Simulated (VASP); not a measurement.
The input files of a VASP run:

**KPOINTS**
```
Regular mesh
0
Gamma
6 6 6
```

### INCAR
```
# general
SYSTEM = Na2S
PREC   = Accurate
ENCUT  = 480   # plane-wave cut-off (eV)
LREAL  = F   # projection in real space or not
LASPH  = T   # aspherical one-centre terms

# electronic loop
EDIFF  = 1E-7   # SCF stop (eV)
NELM   = 100   # most electronic steps
ALGO   = Normal   # blocked Davidson

# smearing
ISMEAR = 0
SIGMA  = 0.05

# functional
GGA    = PE

# ions
ISIF   = 2

# output
LWAVE  = F
LCHARG = F
```

**POSCAR**
```
Na2S
1
   -0.0000000000     3.2744410634     3.2744410634
    3.2744410634    -0.0000000000     3.2744410634
    3.2744410634     3.2744410634     0.0000000000
Na S
2 1
Direct
  0.2500000000   0.2500000000   0.2500000000
  0.7500000000   0.7500000000   0.7500000000
  0.0229046724  -0.0229046724   1.0229046724
```

POTCAR, in this order: Na_pv S (PBE.64 set). Program: vasp_std.

Question: Write an equivalent input for Quantum ESPRESSO's pw.x.

Answer: One equivalent input (not run):
```
&CONTROL
  calculation = 'scf'
  pseudo_dir = './pseudo'
  outdir = './out'
  tprnfor = .true.
  tstress = .true.
/
&SYSTEM
  ibrav = 0
  nat = 3
  ntyp = 2
  ecutwfc = 88
  occupations = 'smearing'
  smearing = 'gaussian'
  degauss = 0.003675
  input_dft = 'pbe'
/
&ELECTRONS
  conv_thr = 7.3e-09
  electron_maxstep = 100
/
ATOMIC_SPECIES
  Na 22.990 Na.upf
  S 32.060 S.upf
CELL_PARAMETERS angstrom
    -0.0000000    3.2744411    3.2744411
     3.2744411   -0.0000000    3.2744411
     3.2744411    3.2744411    0.0000000
ATOMIC_POSITIONS crystal
  Na   0.2500000  0.2500000  0.2500000
  Na   0.7500000  0.7500000  0.7500000
  S    0.0229047 -0.0229047  1.0229047
K_POINTS automatic
  6 6 6 0 0 0
```
Limits of the translation: the potentials are each code's own (VASP's PAW set, PseudoDojo norm-conserving files in pw.x), so ENCUT and ecutwfc are chosen apart and not converted; conv_thr bounds pw.x's estimated SCF error, while EDIFF bounds the energy change between steps.

The compound is Na2S in the antifluorite structure. This cell was strained or had an atom moved on purpose.
